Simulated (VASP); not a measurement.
A VASP calculation is set up with these files.

**INCAR**
```
SYSTEM = GaNi3
PREC = Accurate
ENCUT = 400
EDIFF = 1E-6
NELM = 100
ALGO = Normal
LREAL = .FALSE.
LASPH = .TRUE.
ISMEAR = 1
SIGMA = 0.1
GGA = PE
LMAXMIX = 4
LORBIT = 10
LWAVE = .FALSE.
LCHARG = .FALSE.
ISIF = 2
ISPN = 2
```

### POSCAR
```
GaNi3
1
    3.5365400000     0.0000000000     0.0000000000
    0.0000000000     3.5365400000     0.0000000000
    0.0000000000     0.0000000000     3.5365400000
Ga Ni
1 3
Direct
  0.0000000000   0.0000000000   0.0000000000
  0.5000000000   0.0000000000   0.5000000000
  0.0000000000   0.5000000000   0.5000000000
  0.5000000000   0.5000000000   0.0000000000
```

KPOINTS:
```
Automatic mesh
0
Gamma
7 7 7
0 0 0
```

POTCAR, in this order: Ga_d Ni (PBE.64 set). Program: vasp_std.

The resulting files:

**standard output**
```
 POSCAR found type information on POSCAR GaNi
 POSCAR found :  2 types and       4 ions
 Reading from existing POTCAR
 Reading from existing POTCAR
 LDA part: xc-table for (Slater+PW92), standard interpolation
 POSCAR, INCAR and KPOINTS ok, starting setup
 WAVECAR not read
 entering main loop
       N       E                     dE             d eps       ncg     rms          rms(c)
DAV:   1     0.241970131480E+03    0.24197E+03   -0.17218E+04  1088   0.248E+03
DAV:   2    -0.313351613828E+01   -0.24510E+03   -0.24137E+03  1000   0.442E+02
DAV:   3    -0.233219230886E+02   -0.20188E+02   -0.19945E+02  1035   0.141E+02
DAV:   4    -0.237272355319E+02   -0.40531E+00   -0.40144E+00  1093   0.215E+01
DAV:   5    -0.237417413896E+02   -0.14506E-01   -0.14467E-01  1361   0.348E+00    0.177E+01
DAV:   6    -0.237533892776E+02   -0.11648E-01   -0.56559E+01  1090   0.986E+01    0.167E+01
DAV:   7    -0.204462434874E+02    0.33071E+01   -0.19929E+01  1023   0.582E+01    0.335E+00
DAV:   8    -0.204263595947E+02    0.19884E-01   -0.70724E-01  1111   0.763E+00    0.122E+00
DAV:   9    -0.204089180759E+02    0.17442E-01   -0.52953E-02  1261   0.307E+00    0.240E-01
DAV:  10    -0.204081039531E+02    0.81412E-03   -0.34529E-03  1195   0.563E-01    0.725E-02
DAV:  11    -0.204080721901E+02    0.31763E-04   -0.26170E-04  1119   0.187E-01    0.349E-02
DAV:  12    -0.204080674505E+02    0.47396E-05   -0.43419E-05  1240   0.787E-02    0.103E-02
DAV:  13    -0.204080665813E+02    0.86926E-06   -0.34999E-06  1055   0.246E-02
   1 F= -.20408067E+02 E0= -.20406209E+02  d E =-.557395E-02
```

### OUTCAR
```
------------------------ aborting loop because EDIFF is reached ----------------------------------------
  FORCE on cell =-STRESS in cart. coord.  units (eV):
  Direction    XX          YY          ZZ          XY          YZ          ZX
  --------------------------------------------------------------------------------------
  Total        2.0033383      2.0033383      2.0033383      0.0000000      0.0000000      0.0000000
  in kB       72.5653275     72.5653275     72.5653275      0.0000000      0.0000000      0.0000000
  external PRESSURE =      72.5653275 kB  Pullay stress =       0.0000000 kB
  volume of cell :       44.23
      direct lattice vectors                 reciprocal lattice vectors
     3.536540000  0.000000000  0.000000000     0.282762248  0.000000000  0.000000000
     0.000000000  3.536540000  0.000000000     0.000000000  0.282762248  0.000000000
     0.000000000  0.000000000  3.536540000     0.000000000  0.000000000  0.282762248
 POSITION                                       TOTAL-FORCE (eV/Angst)
 -----------------------------------------------------------------------------------
      0.00000      0.00000      0.00000         0.000000      0.000000      0.000000
      1.76827      0.00000      1.76827         0.000000      0.000000      0.000000
      0.00000      1.76827      1.76827         0.000000      0.000000      0.000000
      1.76827      1.76827      0.00000         0.000000      0.000000      0.000000
 -----------------------------------------------------------------------------------
    total drift:                                0.000000     -0.000000     -0.000000
  FREE ENERGIE OF THE ION-ELECTRON SYSTEM (eV)
  ---------------------------------------------------
  free  energy   TOTEN  =       -20.4080665813 eV

  energy  without entropy=      -20.4024926340  energy(sigma->0) =      -20.40620860

 total charge

# of ion       s       p       d       tot
------------------------------------------
    1        0.878   0.884  10.059  11.821
    2        0.482   0.521   8.395   9.399
    3        0.482   0.521   8.395   9.399
    4        0.482   0.521   8.395   9.399
--------------------------------------------------
tot          2.325   2.447  35.245  40.018
```
(Selected blocks of OUTCAR.)

The run ends quietly. Is anything wrong with it?

The cause: ISPIN is misspelt, so the run is not spin-polarised. The run ends without an error. Against the sound run, the energy per atom (σ→0) increases by 0.007 eV/atom; the pressure decreases by 0.32 GPa. To mend it, set ISPIN = 2, remove ISPN.

The mended run (PBE GGA, plane waves, VASP's PBE PAW potentials (set 64)) converges, and its OSZICAR ends with
```
   1 F= -.20433991E+02 E0= -.20433822E+02  d E =-.505325E-03  mag=     0.8155
```

The structure comes from a computed database's GaNi3 entry (Pm-3m); how it stands against other phases isn't given here. The cell was not relaxed at this level. The run is not spin-polarised, so no magnetic state was tried. The electron count is odd and the run is not spin-polarised, which forces a metal.
